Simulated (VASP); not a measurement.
# AgAu (P4/mmm) in VASP: settings compared, part 2 of 2

VASP 6.6.1. The steps go on from the part before.

## 3. Single point, PBEsol

INCAR

```
SYSTEM = AgAu
PREC = Accurate ; ENCUT = 500
EDIFF = 1E-6 ; ISMEAR = -1
SIGMA = 0.05 ; LREAL = .FALSE.
LASPH = .TRUE. ; NELM = 120
ALGO = Normal ; ISIF = 2
LWAVE = .FALSE. ; LCHARG = .FALSE.
GGA = PS ; NBANDS = 18
GGA_COMPAT = .FALSE.
```

KPOINTS

```
regular mesh
0
G
  5 5 4
  0 0 0
```

POSCAR

```
AgAu
1.0
    2.9180000000      0.0000000000      0.0000000000
    0.0000000000      2.9180000000      0.0000000000
    0.0000000000      0.0000000000      4.1895200000
Ag Au
1 1
Direct
    0.0000000000      0.0000000000      0.0000000000
    0.5000000000      0.5000000000      0.5000000000
```

Potentials or basis: VASP PAW PBE potentials, release 64 (Ag, Au).

The run is started by

```console
$ cat potpaw_PBE.64/Ag/POTCAR potpaw_PBE.64/Au/POTCAR > POTCAR
$ mpirun -np 1 vasp_std > vasp.out
```

OUTCAR:

```text
SYSTEM = AgAu
   PREC = Accurate
   ENCUT = 500
   EDIFF = 1E-6
   ISMEAR = -1
   LREAL = .FALSE.
   LASPH = .TRUE.
   NELM = 120
   ISIF = 2
   GGA = PS

 ion  position               nearest neighbor table
   1  0.000  0.000  0.000-   2 2.94   2 2.94   2 2.94   2 2.94   2 2.94   2 2.94   2 2.94   2 2.94

   2  0.500  0.500  0.500-   1 2.94   1 2.94   1 2.94   1 2.94   1 2.94   1 2.94   1 2.94   1 2.94

  LATTYP: Found a simple tetragonal cell.
 ALAT       =     2.9180000000
 C/A-ratio  =     1.4357505141

  Lattice vectors:

 A1 = (   2.9180000000,   0.0000000000,   0.0000000000)
 A2 = (   0.0000000000,   2.9180000000,   0.0000000000)
 A3 = (   0.0000000000,   0.0000000000,   4.1895200000)

Analysis of symmetry for initial positions (statically):
=====================================================================
 Subroutine PRICEL returns:
 Original cell was already a primitive cell.

 Routine SETGRP: Setting up the symmetry group for a
 simple tetragonal supercell.

 Subroutine GETGRP returns: Found 16 space group operations
 (whereof 16 operations were pure point group operations)
 out of a pool of 16 trial point group operations.

The static configuration has the point symmetry D_4h.

Analysis of symmetry for dynamics (positions and initial velocities):
=====================================================================
 Subroutine PRICEL returns:
 Original cell was already a primitive cell.

 Routine SETGRP: Setting up the symmetry group for a
 simple tetragonal supercell.

 Subroutine GETGRP returns: Found 16 space group operations
 (whereof 16 operations were pure point group operations)
 out of a pool of 16 trial point group operations.

The dynamic configuration has the point symmetry D_4h.

 Subroutine INISYM returns: Found 16 space group operations
 (whereof 16 operations are pure point group operations),
 and found     1 'primitive' translations

----------------------------------------------------------------------------------------

                                     Primitive cell

  volume of cell :      35.6726

  direct lattice vectors                    reciprocal lattice vectors
     2.918000000  0.000000000  0.000000000     0.342700480  0.000000000  0.000000000
     0.000000000  2.918000000  0.000000000     0.000000000  0.342700480  0.000000000
     0.000000000  0.000000000  4.189520000     0.000000000  0.000000000  0.238690829

  length of vectors
     2.918000000  2.918000000  4.189520000     0.342700480  0.342700480  0.238690829

  position of ions in fractional coordinates (direct lattice)
     0.000000000  0.000000000  0.000000000
     0.500000000  0.500000000  0.500000000

  ion indices of the primitive-cell ions
   primitive index   ion index
                 1           1
                 2           2

----------------------------------------------------------------------------------------

 KPOINTS: regular mesh

Automatic generation of k-mesh.
 Grid dimensions read from file:
 generate k-points for:    5    5    4

 Generating k-lattice:

  Cartesian coordinates                     Fractional coordinates (reciprocal lattice)
     0.068540096  0.000000000  0.000000000     0.200000000  0.000000000  0.000000000
     0.000000000  0.068540096  0.000000000     0.000000000  0.200000000  0.000000000
     0.000000000  0.000000000  0.059672707     0.000000000  0.000000000  0.250000000

  Length of vectors
     0.068540096  0.068540096  0.059672707

  Shift w.r.t. Gamma in fractional coordinates (k-lattice)
     0.000000000  0.000000000  0.000000000

 Subroutine IBZKPT returns following result:
 ===========================================

 Found     18 irreducible k-points:

 Following reciprocal coordinates:
            Coordinates               Weight
  0.000000  0.000000  0.000000      1.000000
  0.200000  0.000000  0.000000      4.000000
  0.400000  0.000000  0.000000      4.000000
  0.200000  0.200000  0.000000      4.000000
  0.400000  0.200000  0.000000      8.000000
  0.400000  0.400000  0.000000      4.000000
[... 10 lines left out ...]
  0.400000  0.200000  0.500000      8.000000
  0.400000  0.400000  0.500000      4.000000
   k-points           NKPTS =     18   k-points in BZ     NKDIM =     18   number of bands    NBANDS=     18
   number of dos      NEDOS =    301   number of ions     NIONS =      2
   total plane-waves  NPLWV =  18432
   dimension x,y,z NGX =    24 NGY =   24 NGZ =   32
   dimension x,y,z NGXF=    48 NGYF=   48 NGZF=   64
   ions per type =               1   1
   NGX,Y,Z   is equivalent  to a cutoff of  13.67, 13.67, 12.70 a.u.
   NGXF,Y,Z  is equivalent  to a cutoff of  27.35, 27.35, 25.40 a.u.
 SYSTEM =  AgAu
   PREC   = accura    normal or accurate (medium, high low for compatibility)
   ISTART =      0    job   : 0-new  1-cont  2-samecut
   ICHARG =      2    charge: 1-file 2-atom 10-const
   ISPIN  =      1    spin polarized calculation?
   LNONCOLLINEAR =      F non collinear calculations
   LSORBIT =      F    spin-orbit coupling
   LASPH  =      T    aspherical Exc in radial PAW
   ENCUT  =  500.0 eV  36.75 Ry    6.06 a.u.   5.32  5.32  7.64*2*pi/ulx,y,z
   NELM   =    120;   NELMIN=  2; NELMDL= -5     # of ELM steps
   EDIFF  = 0.1E-05   stopping-criterion for ELM
   LREAL  =      F    real-space projection
   EDIFFG = 0.1E-04   stopping-criterion for IOM
   NSW    =      0    number of steps for IOM
   IBRION =     -1    ionic relax: 0-MD 1-quasi-New 2-CG
   NFREE  =      0    steps in history (QN), initial steepest desc. (CG)
   ISIF   =      2    stress and relaxation
   ISYM   =      2    0-nonsym 1-usesym 2-fastsym
   POTIM  = 0.5000    time-step for ionic-motion
   TEBEG  =    0.0;   TEEND  =   0.0 temperature during run
   PSTRESS=    0.0 pullay stress
   NELECT =      22.0000    total number of electrons
   NUPDOWN=      -1.0000    fix difference up-down
   EMIN   =  10.00;   EMAX   =-10.00  energy-range for DOS
   EFERMI =   0.00;   METHOD = LEGACY
   ISMEAR =    -1;   SIGMA  =   0.05  broadening in eV -4-tet -1-fermi 0-gaus
   EFERMI_NEDOS =   21; number of points for ismear=-14 and -15
   IALGO  =     38    algorithm
   IMIX   =      4    mixing-type and parameters
     AMIX     =   0.40;   BMIX     =  1.00
     AMIX_MAG =   1.60;   BMIX_MAG =  1.00
  volume/ion in A,a.u.               =      17.84       120.37
  Fermi-wavevector in a.u.,A,eV,Ry     =   1.393491  2.633316 26.420019  1.941817
  Thomas-Fermi vector in A             =   2.517132
   LORBIT       =      0    0 simple, 1 ext, 2 COOP (PROOUT), +10 PAW based schemes
   GGA     = PS    functional components
   LHFCALC =     F    Hartree Fock is set to
   AEXX    =    0.0000 exact exchange contribution
   IVDW    =     0    specifies the selected vdW correction
   LEPSILON=     F    determine dielectric tensor
   LRPA    =     F    only Hartree local field effects (RPA)
 non-spin polarized calculation
  energy-cutoff  :      500.00
  volume of cell :       35.67
 maximum number of plane-waves:       920
 NGX is ok and might be reduce to    24
   NGX = 11   NGY = 11   NGZ = 15

 number of electron      22.0000005 magnetization

 Free energy of the ion-electron system (eV)
  ---------------------------------------------------
  ext. energy  EPLUGINS =         0.00000000
  ---------------------------------------------------
  free energy    TOTEN  =        -7.38969016 eV

  energy without entropy =       -7.38378978  energy(sigma->0) =       -7.38673997

 E-fermi :   8.1330     XC(G=0): -12.3827

 val. band max:        8.1101843249   @ k =   0.4000   0.2000   0.5000
 cond. band min:       8.3492812705   @ k =   0.2000   0.0000   0.2500
 fundamental gap:      0.2390969457
 Fermi energy:         8.1329597193

 k-point     1 :       0.0000    0.0000    0.0000
  band No.  band energies     occupation
      1      -0.4864      2.00000
      2       1.7213      2.00000
      3       1.9050      2.00000
      4       3.4773      2.00000
      5       3.5620      2.00000
      6       3.5620      2.00000
[... 10 lines left out ...]
     17      24.7536      0.00000
     18      25.9304      0.00000
[... 337 lines left out ...]
 k-point    18 :       0.4000    0.4000    0.5000
  band No.  band energies     occupation
      1       2.7169      2.00000
      2       2.7220      2.00000
      3       3.0246      2.00000
      4       3.1748      2.00000
      5       3.1842      2.00000
      6       3.2955      2.00000
[... 10 lines left out ...]
     17      18.8682      0.00000
     18      19.4441      0.00000

------------------------ aborting loop because EDIFF is reached ----------------------------------------

  FORCE on cell =-STRESS in cart. coord.  units (eV):
  Direction    XX          YY          ZZ          XY          YZ          ZX
  --------------------------------------------------------------------------------------
  -------------------------------------------------------------------------------------
  Total       -1.6630564     -1.6630564     -2.1924031      0.0000000     -0.0000000      0.0000000
  in kB      -74.6934823    -74.6934823    -98.4682335      0.0000000     -0.0000000      0.0000000
  external PRESSURE =     -82.6183994 kB  Pullay stress =       0.0000000 kB

 VOLUME and BASIS-vectors are now :
 -----------------------------------------------------------------------------
  energy-cutoff  :      500.00
  volume of cell :       35.67
      direct lattice vectors                 reciprocal lattice vectors
     2.918000000  0.000000000  0.000000000     0.342700480  0.000000000  0.000000000
     0.000000000  2.918000000  0.000000000     0.000000000  0.342700480  0.000000000
     0.000000000  0.000000000  4.189520000     0.000000000  0.000000000  0.238690829

 POSITION                                       TOTAL-FORCE (eV/Angst)
 -----------------------------------------------------------------------------------
      0.00000      0.00000      0.00000         0.000000      0.000000      0.000000
      1.45900      1.45900      2.09476         0.000000      0.000000      0.000000
 -----------------------------------------------------------------------------------
    total drift:                                0.000000      0.000000     -0.000000

  FREE ENERGIE OF THE ION-ELECTRON SYSTEM (eV)
  ---------------------------------------------------
  free  energy   TOTEN  =        -7.3896901607 eV

  energy  without entropy=       -7.3837897767  energy(sigma->0) =       -7.38673997
```

stdout:

```text
POSCAR found type information on POSCAR AgAu
 POSCAR found :  2 types and       2 ions
 scaLAPACK will be used
 -----------------------------------------------------------------------------
|                                                                             |
|                                                                             |
|     You enforced a specific xc type in the INCAR file but a different       |
|     I HOPE YOU KNOW WHAT YOU ARE DOING!                                     |
|                                                                             |
 -----------------------------------------------------------------------------

 LDA part: xc-table for (Slater+PW92), standard interpolation
 POSCAR, INCAR and KPOINTS ok, starting setup
 FFT: planning ... GRIDC
 FFT: planning ... GRID_SOFT
 FFT: planning ... GRID
 WAVECAR not read
 entering main loop
```

It took 4.4 s on 1 thread of Intel Xeon 6975P-C (Granite Rapids), shared host; peak memory 0.15 GiB.

What came out:

```yaml
Free_energy: -7.3897 eV
Pressure: -8.3 GPa
Band_gap_on_the_k_mesh: zero (bands 11 and 12 overlap by 4.53 eV)
```

Levels at points of the mesh, in eV from the Fermi level:
```csv
k point,band 9,band 10,band 11,band 12,band 13,band 14
"(0.00, 0.00, 0.00)",-2.32,-2.22,-2.22,1.11,5.73,10.22
"(0.00, 0.00, 0.50)",-3.36,-3.29,-3.29,-2.49,13.96,13.96
```

Caveat: the k points lie up to 0.43 Å⁻¹ apart, too coarse for converged energies and pressures of a metal; the PAW data sets were made with another functional, which shifts forces and pressure a little; spin-orbit coupling is left out, which moves the levels of the heavy elements.

## 4. Single point, r2SCAN

POSCAR is that of step 3.

INCAR.step1

```
SYSTEM = AgAu
PREC = Accurate
ENCUT = 550
ISMEAR = -1
SIGMA = 0.05
LREAL = .FALSE.
LASPH = .TRUE.
NELM = 120
NBANDS = 18
GGA = PE
ALGO = Normal
EDIFF = 1E-5
LWAVE = .TRUE.
LCHARG = .FALSE.
GGA_COMPAT = .FALSE.
```

INCAR.step2

```
SYSTEM = AgAu
PREC = Accurate
ENCUT = 550
EDIFF = 1E-6
ISMEAR = -1
SIGMA = 0.05
LREAL = .FALSE.
LASPH = .TRUE.
NELM = 120
ALGO = Normal
ISIF = 2
LWAVE = .FALSE.
LCHARG = .TRUE.
METAGGA = R2SCAN
LMIXTAU = .TRUE.
LELF = .TRUE.
LVHAR = .TRUE.
NBANDS = 18
ISTART = 1
GGA_COMPAT = .FALSE.
```

KPOINTS

```
Automatic mesh
0
G
  5 5 4
  0 0 0
```

Potentials or basis: VASP PAW PBE potentials, release 64 (Ag, Au).

The run is started by

```console
$ cat potpaw_PBE.64/Ag/POTCAR potpaw_PBE.64/Au/POTCAR > POTCAR
$ cp INCAR.step1 INCAR
$ mpirun -np 1 vasp_std > vasp.out
$ cp INCAR.step2 INCAR
$ mpirun -np 1 vasp_std > vasp.out
```

OUTCAR:

```text
SYSTEM = AgAu
   PREC = Accurate
   ENCUT = 550
   EDIFF = 1E-6
   ISMEAR = -1
   LREAL = .FALSE.
   LASPH = .TRUE.
   NELM = 120
   ISIF = 2
   METAGGA = R2SCAN
   ISTART = 1

 ion  position               nearest neighbor table
   1  0.000  0.000  0.000-   2 2.94   2 2.94   2 2.94   2 2.94   2 2.94   2 2.94   2 2.94   2 2.94

   2  0.500  0.500  0.500-   1 2.94   1 2.94   1 2.94   1 2.94   1 2.94   1 2.94   1 2.94   1 2.94

  LATTYP: Found a simple tetragonal cell.
 ALAT       =     2.9180000000
 C/A-ratio  =     1.4357505141

  Lattice vectors:

 A1 = (   2.9180000000,   0.0000000000,   0.0000000000)
 A2 = (   0.0000000000,   2.9180000000,   0.0000000000)
 A3 = (   0.0000000000,   0.0000000000,   4.1895200000)

Analysis of symmetry for initial positions (statically):
=====================================================================
 Subroutine PRICEL returns:
 Original cell was already a primitive cell.

 Routine SETGRP: Setting up the symmetry group for a
 simple tetragonal supercell.
[... 154 lines left out ...]
  ext. energy  EPLUGINS =         0.00000000
  ---------------------------------------------------
  free energy    TOTEN  =       -72.19107775 eV

  energy without entropy =      -72.18561637  energy(sigma->0) =      -72.18834706

 E-fermi :   8.2298     XC(G=0): -12.9784

 val. band max:        8.2049145089   @ k =   0.4000   0.2000   0.5000
 cond. band min:       8.5224892348   @ k =   0.2000   0.0000   0.2500
 fundamental gap:      0.3175747259
 Fermi energy:         8.2298454935

 k-point     1 :       0.0000    0.0000    0.0000
  band No.  band energies     occupation
      1      -0.5181      2.00000
      2       1.5492      2.00000
      3       1.6855      2.00000
      4       3.2832      2.00000
      5       3.3759      2.00000
      6       3.3759      2.00000
[... 355 lines left out ...]
      5       3.0340      2.00000
      6       3.1322      2.00000
[... 10 lines left out ...]
     17      19.5089      0.00000
     18      20.1371      0.00000

------------------------ aborting loop because EDIFF is reached ----------------------------------------

  FORCE on cell =-STRESS in cart. coord.  units (eV):
  Direction    XX          YY          ZZ          XY          YZ          ZX
  --------------------------------------------------------------------------------------
  -------------------------------------------------------------------------------------
  Total       -0.6352760     -0.6352760     -1.2026511      0.0000000      0.0000000      0.0000000
  in kB      -28.5323912    -28.5323912    -54.0151245      0.0000000      0.0000000      0.0000000
  external PRESSURE =     -37.0266357 kB  Pullay stress =       0.0000000 kB

 VOLUME and BASIS-vectors are now :
 -----------------------------------------------------------------------------
  energy-cutoff  :      550.00
  volume of cell :       35.67
      direct lattice vectors                 reciprocal lattice vectors
     2.918000000  0.000000000  0.000000000     0.342700480  0.000000000  0.000000000
     0.000000000  2.918000000  0.000000000     0.000000000  0.342700480  0.000000000
     0.000000000  0.000000000  4.189520000     0.000000000  0.000000000  0.238690829

 POSITION                                       TOTAL-FORCE (eV/Angst)
 -----------------------------------------------------------------------------------
      0.00000      0.00000      0.00000         0.000000      0.000000      0.000000
      1.45900      1.45900      2.09476         0.000000      0.000000      0.000000
 -----------------------------------------------------------------------------------
    total drift:                                0.000000      0.000000     -0.000000

  FREE ENERGIE OF THE ION-ELECTRON SYSTEM (eV)
  ---------------------------------------------------
  free  energy   TOTEN  =       -72.1910777544 eV

  energy  without entropy=      -72.1856163658  energy(sigma->0) =      -72.18834706
```

OSZICAR.step1:

```text
N       E                     dE             d eps       ncg     rms          rms(c)
DAV:   1     0.131215227368E+03    0.13122E+03   -0.11758E+04   648   0.123E+03
DAV:   2    -0.418476761520E+01   -0.13540E+03   -0.12890E+03   672   0.272E+02
DAV:   3    -0.665377656661E+01   -0.24690E+01   -0.24590E+01   738   0.391E+01
DAV:   4    -0.666425646258E+01   -0.10480E-01   -0.10479E-01   742   0.261E+00
DAV:   5    -0.666435473346E+01   -0.98271E-04   -0.98272E-04   720   0.267E-01    0.854E+00
DAV:   6    -0.617511109947E+01    0.48924E+00   -0.10754E+00   698   0.101E+01    0.557E+00
DAV:   7    -0.615251976997E+01    0.22591E-01   -0.40470E-02   700   0.191E+00    0.298E+00
DAV:   8    -0.614810648462E+01    0.44133E-02   -0.33615E-03   692   0.454E-01    0.225E-01
DAV:   9    -0.614807880836E+01    0.27676E-04   -0.10385E-04   702   0.777E-02    0.461E-02
DAV:  10    -0.614808925941E+01   -0.10451E-04   -0.11018E-05   564   0.378E-02    0.201E-02
DAV:  11    -0.614809220818E+01   -0.29488E-05   -0.20426E-06   348   0.154E-02
   1 F= -.61480922E+01 E0= -.61451850E+01  d E =-.581448E-02
```

It took 20 s on 1 thread of Intel Xeon 6975P-C (Granite Rapids), shared host; peak memory 0.16 GiB.

Results:

| Item | Value |
| --- | --- |
| Free energy | -72.1911 eV |
| Pressure | -3.7 GPa |
| Band gap on the k mesh | zero (bands 11 and 12 overlap by 4.87 eV) |

Stress tensor (GPa, compression positive):
```
-2.85  0.00  0.00
 0.00 -2.85  0.00
 0.00  0.00 -5.40
```

Caveat: the k points lie up to 0.43 Å⁻¹ apart, too coarse for converged energies and pressures of a metal; the PAW data sets were made with another functional, which shifts forces and pressure a little; spin-orbit coupling is left out, which moves the levels of the heavy elements.

## 5. Summary

```csv
level,potentials or basis,cutoff (eV),gap on the mesh (eV),pressure (GPa)
LDA,"VASP PAW LDA potentials, release 64 (Ag, Au)",500,none,-12.2
PBEsol,"VASP PAW PBE potentials, release 64 (Ag, Au)",500,none,-8.3
r2SCAN,"VASP PAW PBE potentials, release 64 (Ag, Au)",550,none,-3.7
```

Alike in all rows: task single point; no spin polarisation; cell as given; k mesh 5 × 5 × 4; smearing fermi-dirac 0.05 eV.

Caveats: all runs use coarse meshes; spin-orbit coupling is left out, which moves the levels of the heavy elements; the PAW data sets were made with another functional, which shifts forces and pressure a little (at least some runs).

Total energies depend on the potentials used, so only differences within one code and one set of settings carry meaning.

The gap in the log of VASP goes by the Fermi energy; the results here count the filled bands.